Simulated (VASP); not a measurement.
# AlVZn (AlVZn in the AlB2 type) (P-6m2) in VASP: a series of runs

AlVZn (AlVZn in the AlB2 type) is run at these levels: PBE; tasks: single point, relaxation of cell and atoms.

Program: VASP 6.6.1. These are calculated values, not measurements. Logs are shortened: lines on timing, memory, paths and dates and some standing lists are left out, and cuts for length are marked.

**1. The cell of the first run**

It takes space group P-6m2 (No. 187, hexagonal). The conventional cell has a = 4.254 Å, b = 4.254 Å, c = 2.757 Å, α = 90.00°, β = 90.00°, γ = 120.00°. Within 3.6 Å of V (site symmetry -6m2) lie 2 V at 2.76 Å and 6 Al at 2.82 Å and 6 Zn at 2.82 Å. Within 3.2 Å of Al (site symmetry -6m2) lie 3 Zn at 2.46 Å and 2 Al at 2.76 Å and 6 V at 2.82 Å. Within 3.2 Å of Zn (site symmetry -6m2) lie 3 Al at 2.46 Å and 2 Zn at 2.76 Å and 6 V at 2.82 Å.

**2. Single point, PBE**

Input file INCAR:

```
PREC     = Accurate       # precision mode
ENCUT    = 520            # plane-wave cutoff, eV
EDIFF    = 1E-6           # SCF threshold, eV
ISMEAR   = 1              # smearing method
SIGMA    = 0.2            # smearing width, eV
LREAL    = False          # projectors in reciprocal space
LASPH    = True           # aspherical terms in the spheres
NELM     = 80             # most SCF steps
ALGO     = Normal         # electronic algorithm
ISIF     = 2              # what is computed and relaxed
LWAVE    = False          # write WAVECAR
LCHARG   = True           # write CHGCAR
GGA      = PE             # functional
LELF     = True           # ELF
LVHAR    = True         
NBANDS   = 21             # bands
```

Input file KPOINTS:

```
Automatic mesh
0
Gamma
  9 9 9
```

Input file POSCAR:

```
AlVZn
1.0
    4.2535856692      0.0000000000      0.0000000000
   -2.1267928346      3.6837132467      0.0000000000
    0.0000000000      0.0000000000      2.7571886840
V Al Zn
1 1 1
Direct
    0.0000000000      0.0000000000      0.0000000000
    0.3333333333      0.6666666667      0.5000000000
    0.6666666667      0.3333333333      0.5000000000
```

Potentials or basis: VASP PAW PBE potentials, release 64 (V_sv, Al, Zn).

Command:

```
cat potpaw_PBE.64/V_sv/POTCAR potpaw_PBE.64/Al/POTCAR potpaw_PBE.64/Zn/POTCAR > POTCAR
mpirun -np 1 vasp_std > vasp.out
```

OUTCAR:

```text
PREC = Accurate
   ENCUT = 520
   EDIFF = 1E-6
   ISMEAR = 1
   LREAL = False
   LASPH = True
   NELM = 80
   ISIF = 2
   GGA = PE

 ion  position               nearest neighbor table
   1  0.000  0.000  0.000-   2 2.82   3 2.82   2 2.82   3 2.82   2 2.82   2 2.82   3 2.82   3 2.82
                             3 2.82   3 2.82   2 2.82   2 2.82
   2  0.333  0.667  0.500-   3 2.46   3 2.46   3 2.46   1 2.82   1 2.82   1 2.82   1 2.82   1 2.82
                             1 2.82
   3  0.667  0.333  0.500-   2 2.46   2 2.46   2 2.46   1 2.82   1 2.82   1 2.82   1 2.82   1 2.82
                             1 2.82

  LATTYP: Found a hexagonal cell.
 ALAT       =     4.2535856692
 C/A-ratio  =     0.6482033979

  Lattice vectors:

 A1 = (   4.2535856692,   0.0000000000,   0.0000000000)
 A2 = (  -2.1267928346,   3.6837132467,   0.0000000000)
 A3 = (   0.0000000000,   0.0000000000,   2.7571886840)

Analysis of symmetry for initial positions (statically):
=====================================================================
 Subroutine PRICEL returns:
 Original cell was already a primitive cell.

 Routine SETGRP: Setting up the symmetry group for a
 hexagonal supercell.

 Subroutine GETGRP returns: Found 12 space group operations
 (whereof 12 operations were pure point group operations)
 out of a pool of 24 trial point group operations.

The static configuration has the point symmetry D_3h.

Analysis of symmetry for dynamics (positions and initial velocities):
=====================================================================
 Subroutine PRICEL returns:
 Original cell was already a primitive cell.

 Routine SETGRP: Setting up the symmetry group for a
 hexagonal supercell.

 Subroutine GETGRP returns: Found 12 space group operations
 (whereof 12 operations were pure point group operations)
 out of a pool of 24 trial point group operations.

The dynamic configuration has the point symmetry D_3h.

 Subroutine INISYM returns: Found 12 space group operations
 (whereof 12 operations are pure point group operations),
 and found     1 'primitive' translations

----------------------------------------------------------------------------------------

                                     Primitive cell

  volume of cell :      43.2024

  direct lattice vectors                    reciprocal lattice vectors
     4.253585669  0.000000000  0.000000000     0.235095770  0.135732606  0.000000000
    -2.126792835  3.683713247  0.000000000     0.000000000  0.271465213  0.000000000
     0.000000000  0.000000000  2.757188684     0.000000000  0.000000000  0.362688272

  length of vectors
     4.253585669  4.253585669  2.757188684     0.271465213  0.271465213  0.362688272

  position of ions in fractional coordinates (direct lattice)
     0.000000000  0.000000000  0.000000000
     0.333333333  0.666666667  0.500000000
     0.666666667  0.333333333  0.500000000

  ion indices of the primitive-cell ions
   primitive index   ion index
                 1           1
                 2           2
                 3           3

----------------------------------------------------------------------------------------

 KPOINTS: Automatic mesh

Automatic generation of k-mesh.
 Grid dimensions read from file:
 generate k-points for:    9    9    9

 Generating k-lattice:

  Cartesian coordinates                     Fractional coordinates (reciprocal lattice)
     0.026121752  0.015081401  0.000000000     0.111111111  0.000000000  0.000000000
     0.000000000  0.030162801  0.000000000     0.000000000  0.111111111  0.000000000
     0.000000000  0.000000000  0.040298697     0.000000000  0.000000000  0.111111111

  Length of vectors
     0.030162801  0.030162801  0.040298697

  Shift w.r.t. Gamma in fractional coordinates (k-lattice)
     0.000000000  0.000000000  0.000000000

 Subroutine IBZKPT returns following result:
 ===========================================

 Found     60 irreducible k-points:

 Following reciprocal coordinates:
            Coordinates               Weight
  0.000000  0.000000  0.000000      1.000000
  0.111111 -0.000000  0.000000      6.000000
  0.222222  0.000000  0.000000      6.000000
  0.333333 -0.000000  0.000000      6.000000
  0.444444  0.000000  0.000000      6.000000
  0.111111  0.111111  0.000000      6.000000
[... 16 lines left out ...]
  0.333333  0.222222  0.111111     24.000000
  0.333333  0.333333  0.111111      4.000000
 [... further k-points ...]
   k-points           NKPTS =     60   k-points in BZ     NKDIM =     60   number of bands    NBANDS=     21
   number of dos      NEDOS =    301   number of ions     NIONS =      3
   total plane-waves  NPLWV =  24576
   dimension x,y,z NGX =    32 NGY =   32 NGZ =   24
   dimension x,y,z NGXF=    64 NGYF=   64 NGZF=   48
   ions per type =               1   1   1
   NGX,Y,Z   is equivalent  to a cutoff of  12.51, 12.51, 14.47 a.u.
   NGXF,Y,Z  is equivalent  to a cutoff of  25.01, 25.01, 28.94 a.u.
 SYSTEM =  unknown system
   PREC   = accura    normal or accurate (medium, high low for compatibility)
   ISTART =      0    job   : 0-new  1-cont  2-samecut
   ICHARG =      2    charge: 1-file 2-atom 10-const
   ISPIN  =      1    spin polarized calculation?
   LNONCOLLINEAR =      F non collinear calculations
   LSORBIT =      F    spin-orbit coupling
   LASPH  =      T    aspherical Exc in radial PAW
   ENCUT  =  520.0 eV  38.22 Ry    6.18 a.u.   7.91  7.91  5.13*2*pi/ulx,y,z
   NELM   =     80;   NELMIN=  2; NELMDL= -5     # of ELM steps
   EDIFF  = 0.1E-05   stopping-criterion for ELM
   LREAL  =      F    real-space projection
   EDIFFG = 0.1E-04   stopping-criterion for IOM
   NSW    =      0    number of steps for IOM
   IBRION =     -1    ionic relax: 0-MD 1-quasi-New 2-CG
   NFREE  =      0    steps in history (QN), initial steepest desc. (CG)
   ISIF   =      2    stress and relaxation
   ISYM   =      2    0-nonsym 1-usesym 2-fastsym
   POTIM  = 0.5000    time-step for ionic-motion
   TEBEG  =    0.0;   TEEND  =   0.0 temperature during run
   PSTRESS=    0.0 pullay stress
   NELECT =      28.0000    total number of electrons
   NUPDOWN=      -1.0000    fix difference up-down
   EMIN   =  10.00;   EMAX   =-10.00  energy-range for DOS
   EFERMI =   0.00;   METHOD = LEGACY
   ISMEAR =     1;   SIGMA  =   0.20  broadening in eV -4-tet -1-fermi 0-gaus
   EFERMI_NEDOS =   21; number of points for ismear=-14 and -15
   IALGO  =     38    algorithm
   IMIX   =      4    mixing-type and parameters
     AMIX     =   0.40;   BMIX     =  1.00
     AMIX_MAG =   1.60;   BMIX_MAG =  1.00
  volume/ion in A,a.u.               =      14.40        97.18
  Fermi-wavevector in a.u.,A,eV,Ry     =   1.416745  2.677260 27.309156  2.007166
  Thomas-Fermi vector in A             =   2.538047
   LORBIT       =      0    0 simple, 1 ext, 2 COOP (PROOUT), +10 PAW based schemes
   GGA     = PE    functional components
   LHFCALC =     F    Hartree Fock is set to
   AEXX    =    0.0000 exact exchange contribution
   IVDW    =     0    specifies the selected vdW correction
   LEPSILON=     F    determine dielectric tensor
   LRPA    =     F    only Hartree local field effects (RPA)
 non-spin polarized calculation
 Methfessel and Paxton  Order N= 1 SIGMA  =   0.20
  energy-cutoff  :      520.00
  volume of cell :       43.20
 maximum number of plane-waves:      1182
 NGX is ok and might be reduce to    32
   NGX = 15   NGY = 15   NGZ = 11

 number of electron      28.0000007 magnetization

 Free energy of the ion-electron system (eV)
  ---------------------------------------------------
  ext. energy  EPLUGINS =         0.00000000
  ---------------------------------------------------
  free energy    TOTEN  =       -13.96139056 eV

  energy without entropy =      -13.95702004  energy(sigma->0) =      -13.95993372

 E-fermi :   7.1960     XC(G=0): -11.6899

 val. band max:        7.1929252573   @ k =   0.3333  -0.0000   0.1111
 cond. band min:       7.2158526850   @ k =   0.4444   0.1111   0.0000
 fundamental gap:      0.0229274277
 Fermi energy:         7.1960158698

 k-point     1 :       0.0000    0.0000    0.0000
  band No.  band energies     occupation
      1     -56.9805      2.00000
      2     -30.8857      2.00000
      3     -30.8857      2.00000
      4     -30.5279      2.00000
      5      -2.8770      2.00000
      6      -0.6219      2.00000
[... 13 lines left out ...]
     20      11.2249      0.00000
     21      14.8486      0.00000

 k-point     2 :       0.1111   -0.0000    0.0000
  band No.  band energies     occupation
      1     -56.9805      2.00000
      2     -30.8864      2.00000
      3     -30.8858      2.00000
      4     -30.5279      2.00000
      5      -2.7367      2.00000
      6      -0.6200      2.00000
[... 13 lines left out ...]
     20      11.8580      0.00000
     21      15.4050      0.00000

 k-point     3 :       0.2222    0.0000    0.0000
  band No.  band energies     occupation
      1     -56.9804      2.00000
      2     -30.8881      2.00000
      3     -30.8862      2.00000
      4     -30.5278      2.00000
      5      -2.3272      2.00000
      6      -0.6174      2.00000
[... 13 lines left out ...]
     20      13.0509      0.00000
     21      16.4402      0.00000
[... 457 lines left out ...]
 k-point    23 :       0.3333    0.2222    0.1111
  band No.  band energies     occupation
      1     -56.9754      2.00000
      2     -30.8858      2.00000
      3     -30.8837      2.00000
      4     -30.5690      2.00000
      5      -0.9072      2.00000
      6      -0.5190      2.00000
[... 13 lines left out ...]
     20      15.0702      0.00000
     21      16.6788      0.00000

 k-point    24 :       0.3333    0.3333    0.1111
  band No.  band energies     occupation
      1     -56.9754      2.00000
      2     -30.8850      2.00000
      3     -30.8849      2.00000
      4     -30.5690      2.00000
      5      -0.8514      2.00000
      6      -0.5172      2.00000
[... 13 lines left out ...]
     20      14.0816      0.00000
     21      16.3107      0.00000

 [... further k-points ...]

------------------------ aborting loop because EDIFF is reached ----------------------------------------

  FORCE on cell =-STRESS in cart. coord.  units (eV):
  Direction    XX          YY          ZZ          XY          YZ          ZX
  --------------------------------------------------------------------------------------
  -------------------------------------------------------------------------------------
  Total        0.0736684      0.0736684      0.0696455      0.0000000     -0.0000000      0.0000000
  in kB        2.7320231      2.7320231      2.5828302      0.0000000     -0.0000000      0.0000000
  external PRESSURE =       2.6822921 kB  Pullay stress =       0.0000000 kB

 VOLUME and BASIS-vectors are now :
 -----------------------------------------------------------------------------
  energy-cutoff  :      520.00
  volume of cell :       43.20
      direct lattice vectors                 reciprocal lattice vectors
     4.253585669  0.000000000  0.000000000     0.235095770  0.135732606  0.000000000
    -2.126792835  3.683713247  0.000000000     0.000000000  0.271465213  0.000000000
     0.000000000  0.000000000  2.757188684     0.000000000  0.000000000  0.362688272

 POSITION                                       TOTAL-FORCE (eV/Angst)
 -----------------------------------------------------------------------------------
      0.00000      0.00000      0.00000         0.000000      0.000000      0.000000
     -0.00000      2.45581      1.37859         0.000000      0.000000      0.000000
      2.12679      1.22790      1.37859        -0.000000      0.000000      0.000000
 -----------------------------------------------------------------------------------
    total drift:                                0.000003     -0.000002      0.000000

  FREE ENERGIE OF THE ION-ELECTRON SYSTEM (eV)
  ---------------------------------------------------
  free  energy   TOTEN  =       -13.9613905616 eV

  energy  without entropy=      -13.9570200432  energy(sigma->0) =      -13.95993372
```

Run time: 33 s. Hardware: 1 thread of Intel Xeon Platinum 8259CL at 2.50GHz (Skylake/Cascade Lake), shared host; peak memory 0.2 GiB.

Results:

```
Free energy            : -13.9614 eV
Pressure               : 0.3 GPa
Band gap on the k mesh : zero (band 14 reaches 8.50 eV, above the bottom of band 15 at 6.44 eV)
```

**3. Relaxation of cell and atoms, PBE**

Input file INCAR:

```
PREC     = Accurate       # precision mode
ENCUT    = 600            # plane-wave cutoff, eV
EDIFF    = 1E-6           # SCF threshold, eV
ISMEAR   = 1              # smearing method
SIGMA    = 0.2            # smearing width, eV
LREAL    = F              # projectors in reciprocal space
LASPH    = T              # aspherical terms in the spheres
NELM     = 100            # most SCF steps
ALGO     = Fast           # electronic algorithm
ISIF     = 3              # what is computed and relaxed
LWAVE    = F              # write WAVECAR
LCHARG   = F              # write CHGCAR
GGA      = PE             # functional
IBRION   = 2              # ionic algorithm
NSW      = 80             # ionic steps
EDIFFG   = -0.001         # ionic threshold
```

Input file KPOINTS:

```
regular mesh
0
Gamma
  9 9 9
```

Input file POSCAR:

```
AlVZn
1.0
    4.2528207830      0.0000000000      0.0000000000
   -2.1264103915      3.6830508358      0.0000000000
    0.0000000000      0.0000000000      2.7588602351
V Al Zn
1 1 1
Direct
    0.0000000000      0.0000000000      0.0000000000
    0.3333333333      0.6666666667      0.5000000000
    0.6666666667      0.3333333333      0.5000000000
```

Potentials or basis: VASP PAW PBE potentials, release 64 (V_sv, Al, Zn).

Command:

```
cat potpaw_PBE.64/V_sv/POTCAR potpaw_PBE.64/Al/POTCAR potpaw_PBE.64/Zn/POTCAR > POTCAR
mpirun -np 1 vasp_std > vasp.out
```

Wall time 5 min (1 thread of Intel Xeon Platinum 8259CL at 2.50GHz (Skylake/Cascade Lake), shared host); peak memory 0.23 GiB.

Results (log left out):

- Free energy: -13.9612 eV
- Relaxed volume: 14.42 Å³/atom
- Relaxed cell: a = 4.256 Å, b = 4.256 Å, c = 2.759 Å, α = 90.00°, β = 90.00°, γ = 120.00°
- Space group after relaxing (to 0.05 Å): P-6m2 (No. 187)
- Energy gained by relaxing: 0.0 meV/atom
- Ionic steps: 21
- Pressure after relaxing: 0.0 GPa
- Band gap on the k mesh: zero (band 14 reaches 8.48 eV, above the bottom of band 15 at 6.43 eV)

Final structure:
```cif
data_structure
_symmetry_space_group_name_H-M 'P 1'
_symmetry_Int_Tables_number 1
_cell_length_a 4.2559
_cell_length_b 4.2559
_cell_length_c 2.7588
_cell_angle_alpha 90.000
_cell_angle_beta 90.000
_cell_angle_gamma 120.000
_cell_volume 43.27
loop_
_atom_site_label
_atom_site_type_symbol
_atom_site_fract_x
_atom_site_fract_y
_atom_site_fract_z
_atom_site_occupancy
V1 V 0.00000 0.00000 0.00000 1
Al1 Al 0.33333 0.66667 0.50000 1
Zn1 Zn 0.66667 0.33333 0.50000 1
```

Levels at points of the mesh, in eV from the Fermi level:
| k point | band 10 | band 11 | band 12 | band 13 | band 14 | band 15 | band 16 | band 17 | band 18 |
| --- | --- | --- | --- | --- | --- | --- | --- | --- | --- |
| (0.00, 0.00, 0.00) | -7.18 | -2.40 | -2.40 | -1.35 | 1.18 | 1.45 | 1.45 | 2.00 | 2.00 |
